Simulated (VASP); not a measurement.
# HgBi4S7 (a cell with a defect) in VASP: a series of runs

Runs on HgBi4S7 (a cell with a defect). Level: PBE. Tasks: single point.

All numbers are computed with VASP 6.6.1; they aren't measurements. Logs are shortened: lines on timing, memory, paths and dates and some standing lists are left out, and cuts for length are marked.

**1. The structure**

The cell holds a defect, 12 atoms: a = 4.008 Å, b = 6.778 Å, c = 12.127 Å, α = 75.75°, β = 90.61°, γ = 104.50°.

The cell was built by a generator and needn't be a form met in nature.

**2. Single point, PBE**

Input file INCAR:

```
PREC = Accurate
ENCUT = 520
EDIFF = 1E-7
ISMEAR = -1
SIGMA = 0.05
LREAL = False
LASPH = True
NELM = 100
ALGO = Fast
ISIF = 2
LWAVE = False
LCHARG = False
GGA = PE
NBANDS = 69
```

Input file KPOINTS:

```
Automatic mesh
0
Gamma
  4 3 2
```

Input file POSCAR:

```
HgBi4S7
1.0
    0.0940020000      4.0066300000      0.0466560000
    6.5203010000     -1.8504020000     -0.0171250000
    3.0531990000     -0.0631080000    -11.7358880000
Bi S Hg
4 7 1
Direct
    0.0727014309      0.2488715649      0.0597276518
    0.3013150779      0.6002163506      0.3739224038
    0.6790038523      0.3928147000      0.6625641496
    0.6712384166      0.4658142801      0.1508414387
    0.8758434457      0.7430197901      0.9387449964
    0.9826798298      0.9272065460      0.3056290668
    0.0143438538      0.0406229270      0.7130121350
    0.2775430144      0.5200218097      0.8476226659
    0.4023533001      0.7418722540      0.5412610135
    0.6897431771      0.3005671157      0.4414925778
    0.4650270467      0.0129334879      0.0085118242
    0.0035044508      0.9962449106      0.5014651477
```

Potentials or basis: VASP PAW PBE potentials, release 64 (Bi_d, S, Hg).

Started as:

```
cat potpaw_PBE.64/Bi_d/POTCAR potpaw_PBE.64/S/POTCAR potpaw_PBE.64/Hg/POTCAR > POTCAR
mpirun -np 1 vasp_std > vasp.out
```

OUTCAR:

```text
PREC = Accurate
   ENCUT = 520
   EDIFF = 1E-7
   ISMEAR = -1
   LREAL = False
   LASPH = True
   NELM = 100
   ISIF = 2
   GGA = PE

 ion  position               nearest neighbor table
   1  0.073  0.249  0.060-  11 2.68  11 2.72   8 2.76   4 2.83   4 2.85   6 3.19
   2  0.301  0.600  0.374-   9 2.44  10 2.74   6 2.78  10 2.82   6 3.03   4 3.51   4 3.80  12 3.84
                            12 3.88   3 3.88
   3  0.679  0.393  0.663-  10 2.90   9 2.93   7 2.96   7 3.05   8 3.18   9 3.33   2 3.88
   4  0.671  0.466  0.151-   5 2.78   1 2.83   1 2.85   2 3.51   2 3.80
   5  0.876  0.743  0.939-   4 2.78
   6  0.983  0.927  0.306-  12 2.53   2 2.78   2 3.03   1 3.19
   7  0.014  0.041  0.713-  12 2.65   3 2.96   3 3.05
   8  0.278  0.520  0.848-   1 2.76   3 3.18
   9  0.402  0.742  0.541-   2 2.44  12 2.56  12 2.59   3 2.93   3 3.33
  10  0.690  0.301  0.441-  12 2.63   2 2.74   2 2.82   3 2.90  12 2.97
  11  0.465  0.013  0.009-   1 2.68   1 2.72
  12  0.004  0.996  0.501-   6 2.53   9 2.56   9 2.59  10 2.63   7 2.65  10 2.97   2 3.84   2 3.88

  LATTYP: Found a triclinic cell.
 ALAT       =     8.6951831897
 B/A-ratio  =     0.4609453353
 C/A-ratio  =     1.3946467657
 COS(alpha) =     0.0105627981
 COS(beta)  =     0.1966819387
 COS(gamma) =     0.6561157623

  Lattice vectors:

 A1 = (   6.4262990000,  -5.8570320000,  -0.0637810000)
 A2 = (  -0.0940020000,  -4.0066300000,  -0.0466560000)
 A3 = (   3.0531990000,  -0.0631080000, -11.7358880000)

Analysis of symmetry for initial positions (statically):
=====================================================================
 Subroutine PRICEL returns:
 Original cell was already a primitive cell.

 Routine SETGRP: Setting up the symmetry group for a
 triclinic supercell.

 Subroutine GETGRP returns: Found  1 space group operations
 (whereof  1 operations were pure point group operations)
 out of a pool of  2 trial point group operations.

The static configuration has the point symmetry C_1 .

Analysis of symmetry for dynamics (positions and initial velocities):
=====================================================================
 Subroutine PRICEL returns:
 Original cell was already a primitive cell.

 Routine SETGRP: Setting up the symmetry group for a
 triclinic supercell.

 Subroutine GETGRP returns: Found  1 space group operations
 (whereof  1 operations were pure point group operations)
 out of a pool of  2 trial point group operations.

The dynamic configuration has the point symmetry C_1 .

 Subroutine INISYM returns: Found  1 space group operations
 (whereof  1 operations are pure point group operations),
 and found     1 'primitive' translations

----------------------------------------------------------------------------------------

                                     Primitive cell

  volume of cell :     308.6696

  direct lattice vectors                    reciprocal lattice vectors
     0.094002000  4.006630000  0.046656000     0.070350404  0.247738165  0.016970128
     6.520301000 -1.850402000 -0.017125000     0.152326044 -0.004035535  0.039650719
     3.053199000 -0.063108000-11.735888000     0.000057404  0.000990771 -0.085199114

  length of vectors
     4.008004131  6.777802443 12.126709113     0.258091772  0.157453767  0.085204894

  position of ions in fractional coordinates (direct lattice)
     0.072701431  0.248871565  0.059727652
     0.301315078  0.600216351  0.373922404
     0.679003852  0.392814700  0.662564150
     0.671238417  0.465814280  0.150841439
     0.875843446  0.743019790  0.938744996
     0.982679830  0.927206546  0.305629067
     0.014343854  0.040622927  0.713012135
     0.277543014  0.520021810  0.847622666
     0.402353300  0.741872254  0.541261013
     0.689743177  0.300567116  0.441492578
     0.465027047  0.012933488  0.008511824
     0.003504451  0.996244911  0.501465148

  ion indices of the primitive-cell ions
   primitive index   ion index
                 1           1
                 2           2
                 3           3
                 4           4
                 5           5
                 6           6
                 7           7
                 8           8
                 9           9
                10          10
                11          11
                12          12

----------------------------------------------------------------------------------------

 KPOINTS: Automatic mesh

Automatic generation of k-mesh.
 Grid dimensions read from file:
 generate k-points for:    4    3    2

 Generating k-lattice:

  Cartesian coordinates                     Fractional coordinates (reciprocal lattice)
     0.017587601  0.061934541  0.004242532     0.250000000  0.000000000 -0.000000000
     0.050775348 -0.001345178  0.013216906     0.000000000  0.333333333  0.000000000
     0.000028702  0.000495386 -0.042599557     0.000000000  0.000000000  0.500000000

  Length of vectors
     0.064522943  0.052484589  0.042602447

  Shift w.r.t. Gamma in fractional coordinates (k-lattice)
     0.000000000  0.000000000  0.000000000

 Subroutine IBZKPT returns following result:
 ===========================================

 Found     14 irreducible k-points:

 Following reciprocal coordinates:
            Coordinates               Weight
  0.000000  0.000000  0.000000      1.000000
  0.250000  0.000000 -0.000000      2.000000
  0.500000  0.000000 -0.000000      1.000000
 -0.000000  0.333333  0.000000      2.000000
  0.250000  0.333333  0.000000      2.000000
  0.500000  0.333333 -0.000000      2.000000
 -0.250000  0.333333  0.000000      2.000000
 -0.000000  0.000000  0.500000      1.000000
  0.250000 -0.000000  0.500000      2.000000
  0.500000 -0.000000  0.500000      1.000000
 -0.000000  0.333333  0.500000      2.000000
  0.250000  0.333333  0.500000      2.000000
  0.500000  0.333333  0.500000      2.000000
 -0.250000  0.333333  0.500000      2.000000
   k-points           NKPTS =     14   k-points in BZ     NKDIM =     14   number of bands    NBANDS=     69
   number of dos      NEDOS =    301   number of ions     NIONS =     12
   total plane-waves  NPLWV = 135000
   dimension x,y,z NGX =    30 NGY =   50 NGZ =   90
   dimension x,y,z NGXF=    60 NGYF=  100 NGZF=  180
   ions per type =               4   7   1
   NGX,Y,Z   is equivalent  to a cutoff of  12.44, 12.26, 12.34 a.u.
   NGXF,Y,Z  is equivalent  to a cutoff of  24.89, 24.53, 24.68 a.u.
 SYSTEM =  unknown system
   PREC   = accura    normal or accurate (medium, high low for compatibility)
   ISTART =      0    job   : 0-new  1-cont  2-samecut
   ICHARG =      2    charge: 1-file 2-atom 10-const
   ISPIN  =      1    spin polarized calculation?
   LNONCOLLINEAR =      F non collinear calculations
   LSORBIT =      F    spin-orbit coupling
   LASPH  =      T    aspherical Exc in radial PAW
   ENCUT  =  520.0 eV  38.22 Ry    6.18 a.u.   7.45 12.60 22.55*2*pi/ulx,y,z
   NELM   =    100;   NELMIN=  2; NELMDL= -5     # of ELM steps
   EDIFF  = 0.1E-06   stopping-criterion for ELM
   LREAL  =      F    real-space projection
   EDIFFG = 0.1E-05   stopping-criterion for IOM
   NSW    =      0    number of steps for IOM
   IBRION =     -1    ionic relax: 0-MD 1-quasi-New 2-CG
   NFREE  =      0    steps in history (QN), initial steepest desc. (CG)
   ISIF   =      2    stress and relaxation
   ISYM   =      2    0-nonsym 1-usesym 2-fastsym
   POTIM  = 0.5000    time-step for ionic-motion
   TEBEG  =    0.0;   TEEND  =   0.0 temperature during run
   PSTRESS=    0.0 pullay stress
   NELECT =     114.0000    total number of electrons
   NUPDOWN=      -1.0000    fix difference up-down
   EMIN   =  10.00;   EMAX   =-10.00  energy-range for DOS
   EFERMI =   0.00;   METHOD = LEGACY
   ISMEAR =    -1;   SIGMA  =   0.05  broadening in eV -4-tet -1-fermi 0-gaus
   EFERMI_NEDOS =   21; number of points for ismear=-14 and -15
   IALGO  =     68    algorithm
   IMIX   =      4    mixing-type and parameters
     AMIX     =   0.40;   BMIX     =  1.00
     AMIX_MAG =   1.60;   BMIX_MAG =  1.00
  volume/ion in A,a.u.               =      25.72       173.58
  Fermi-wavevector in a.u.,A,eV,Ry     =   1.174569  2.219613 18.770763  1.379612
  Thomas-Fermi vector in A             =   2.310964
   LORBIT       =      0    0 simple, 1 ext, 2 COOP (PROOUT), +10 PAW based schemes
   GGA     = PE    functional components
   LHFCALC =     F    Hartree Fock is set to
   AEXX    =    0.0000 exact exchange contribution
   IVDW    =     0    specifies the selected vdW correction
   LEPSILON=     F    determine dielectric tensor
   LRPA    =     F    only Hartree local field effects (RPA)
 non-spin polarized calculation
 RMM-DIIS sequential band-by-band and
  energy-cutoff  :      520.00
  volume of cell :      308.67
 maximum number of plane-waves:      8338
 NGX is ok and might be reduce to    30
   NGX = 15   NGY = 25   NGZ = 45

 number of electron     114.0000000 magnetization

 Free energy of the ion-electron system (eV)
  ---------------------------------------------------
  ext. energy  EPLUGINS =         0.00000000
  ---------------------------------------------------
  free energy    TOTEN  =       -42.15231911 eV

  energy without entropy =      -42.14360677  energy(sigma->0) =      -42.14796294

 E-fermi :   4.9543     XC(G=0):  -9.5700

 val. band max:        4.7802121602   @ k =   0.5000  -0.0000   0.5000
 cond. band min:       5.1342928959   @ k =   0.2500  -0.0000   0.5000
 fundamental gap:      0.3540807357
 Fermi energy:         4.9543138819

 k-point     1 :       0.0000    0.0000    0.0000
  band No.  band energies     occupation
      1     -18.5090      2.00000
      2     -18.4327      2.00000
      3     -18.4177      2.00000
      4     -18.3967      2.00000
      5     -18.3908      2.00000
      6     -18.3643      2.00000
[... 61 lines left out ...]
     68       8.8448      0.00000
     69       9.0797      0.00000
[... 934 lines left out ...]
     68       8.6124      0.00000
     69       9.5242      0.00000

------------------------ aborting loop because EDIFF is reached ----------------------------------------

  FORCE on cell =-STRESS in cart. coord.  units (eV):
  Direction    XX          YY          ZZ          XY          YZ          ZX
  --------------------------------------------------------------------------------------
  -------------------------------------------------------------------------------------
  Total        3.2384447      8.1608308      0.9946217     -3.1292455     -1.3744627     -3.9868455
  in kB       16.8094395     42.3595285      5.1626737    -16.2426311     -7.1342724    -20.6940814
  external PRESSURE =      21.4438806 kB  Pullay stress =       0.0000000 kB

 VOLUME and BASIS-vectors are now :
 -----------------------------------------------------------------------------
  energy-cutoff  :      520.00
  volume of cell :      308.67
      direct lattice vectors                 reciprocal lattice vectors
     0.094002000  4.006630000  0.046656000     0.070350404  0.247738165  0.016970128
     6.520301000 -1.850402000 -0.017125000     0.152326044 -0.004035535  0.039650719
     3.053199000 -0.063108000-11.735888000     0.000057404  0.000990771 -0.085199114

 POSITION                                       TOTAL-FORCE (eV/Angst)
 -----------------------------------------------------------------------------------
      1.81191     -0.17299     -0.70183        -2.204623      0.509947      1.704078
      5.08358      0.07302     -4.38453         0.226207     -0.077669      2.046619
      4.64804      1.95184     -7.75083        -1.268403     -0.001233     -0.934713
      3.56090      1.81794     -1.74692         2.874729     -0.000380     -0.623701
      7.79322      2.07505    -10.98887         0.309877     -0.220929     -0.890834
      7.07119      2.20224     -3.55686        -0.164695     -0.128600      0.608185
      2.44319     -0.06270     -8.36786         1.376895      0.326217      0.970191
      6.00475      0.09627     -9.94356         0.169999     -0.036228     -0.231471
      6.52763      0.20516     -6.34611        -1.195211     -0.275945     -2.092125
      3.37259      2.17951     -5.15427         0.811963     -0.308747     -0.472224
      0.15403      1.83872     -0.07842        -1.827839     -0.099100      0.455664
      8.02722     -1.86106     -5.90204         0.891101      0.312668     -0.539669
 -----------------------------------------------------------------------------------
    total drift:                                0.000700      0.001169     -0.000307

  FREE ENERGIE OF THE ION-ELECTRON SYSTEM (eV)
  ---------------------------------------------------
  free  energy   TOTEN  =       -42.1523191071 eV

  energy  without entropy=      -42.1436067736  energy(sigma->0) =      -42.14796294
```

Run time: 6 min. Hardware: 1 thread of Intel Xeon 6975P-C (Granite Rapids), shared host; peak memory 0.49 GiB.

Results:

```
Free energy            : -42.1523 eV
Pressure               : 2.1 GPa
Largest force          : 2.942 eV/Å
Band gap on the k mesh : 0.35 eV, indirect (least direct gap 0.37 eV)
```

Forces on the atoms (eV/Å):
```
Bi  -2.205  0.510  1.704
Bi   0.226 -0.078  2.047
Bi  -1.268 -0.001 -0.935
Bi   2.875  0.000 -0.624
S    0.310 -0.221 -0.891
S   -0.165 -0.129  0.608
S    1.377  0.326  0.970
S    0.170 -0.036 -0.231
S   -1.195 -0.276 -2.092
S    0.812 -0.309 -0.472
S   -1.828 -0.099  0.456
Hg   0.891  0.313 -0.540
```

Stress tensor (GPa, compression positive):
```
 1.68 -1.62 -2.07
-1.62  4.24 -0.71
-2.07 -0.71  0.52
```

Caveat: spin-orbit coupling is left out, which as a rule narrows the gap of such compounds by several tenths of an eV. PBE gaps usually lie below the measured ones, often by a third to a half.

**3. Single point, PBE**

Input file INCAR:

```
PREC = Accurate ; ENCUT = 520
EDIFF = 1E-6 ; ISMEAR = -1
SIGMA = 0.05 ; LREAL = False
LASPH = True ; NELM = 100
ALGO = Fast ; ISIF = 2
LWAVE = False ; LCHARG = True
GGA = PE ; LELF = True
LVHAR = True ; NBANDS = 69
```

Input file KPOINTS:

```
regular mesh
0
Gamma
  4 3 2
```

Input file POSCAR:

```
HgBi4S7
1.0
    0.0940020000      4.0066300000      0.0466560000
    6.5203010000     -1.8504020000     -0.0171250000
    3.0531990000     -0.0631080000    -11.7358880000
Bi S Hg
4 7 1
Direct
    0.0697494193      0.2464052916      0.0586181070
    0.3039396226      0.6032809076      0.3741904679
    0.6794701033      0.3920482967      0.6623304116
    0.6666050079      0.4649383345      0.1520536030
    0.8960733610      0.7536131417      0.9352403136
    0.9881258067      0.9289674475      0.3064948669
    0.0281419161      0.0540906267      0.7081010561
    0.2647707527      0.5182001371      0.8495257425
    0.3976989824      0.7395068749      0.5451079619
    0.6873926822      0.2970585883      0.4471435706
    0.4593147279     -0.0000029178      0.0116715359
    0.0059519295      0.9965031583      0.5002019086
```

Potentials or basis: VASP PAW PBE potentials, release 64 (Bi_d, S, Hg).

Started as:

```
cat potpaw_PBE.64/Bi_d/POTCAR potpaw_PBE.64/S/POTCAR potpaw_PBE.64/Hg/POTCAR > POTCAR
mpirun -np 1 vasp_std > vasp.out
```

Wall time 5.9 min (1 thread of Intel Xeon 6975P-C (Granite Rapids), shared host); peak memory 0.5 GiB.

It converged, with:

```yaml
Free_energy: -42.5575 eV
Pressure: 2.0 GPa
Largest_force: 2.654 eV/Å
Band_gap_on_the_k_mesh: 0.41 eV, indirect (least direct gap 0.48 eV)
```

Forces in eV/Å, atoms in the order of the input:
```
Bi  -1.956  0.367  1.557
Bi   0.191 -0.065  1.755
Bi  -1.177  0.045 -0.857
Bi   2.626  0.051 -0.376
S    0.235 -0.060 -1.148
S   -0.245 -0.194  0.660
S    1.187  0.341  0.699
S    0.237 -0.234 -0.301
S   -1.197 -0.164 -1.856
S    1.048 -0.294 -0.204
S   -1.774 -0.008  0.633
Hg   0.826  0.214 -0.563
```

Stress tensor (GPa, compression positive):
```
 1.50 -1.85 -1.84
-1.85  3.75 -0.82
-1.84 -0.82  0.68
```

Levels at points of the mesh, in eV from the valence-band top:
| k point | band 54 | band 55 | band 56 | band 57 | band 58 | band 59 | band 60 | band 61 |
| --- | --- | --- | --- | --- | --- | --- | --- | --- |
| (0.00, 0.00, 0.00) | -0.81 | -0.62 | -0.25 | -0.15 | 0.69 | 0.82 | 1.18 | 1.71 |
| (0.50, 0.00, 0.00) | -0.98 | -0.77 | -0.46 | -0.09 | 0.46 | 0.89 | 1.62 | 1.72 |
| (0.00, 0.00, 0.50) | -0.76 | -0.50 | -0.22 | -0.14 | 0.41 | 0.75 | 1.32 | 1.73 |
| (0.50, 0.00, 0.50) | -0.94 | -0.82 | -0.35 | 0.00 | 0.57 | 0.98 | 1.37 | 1.74 |

Caveat: spin-orbit coupling is left out, which as a rule narrows the gap of such compounds by several tenths of an eV.

[end of part 1 of 2]
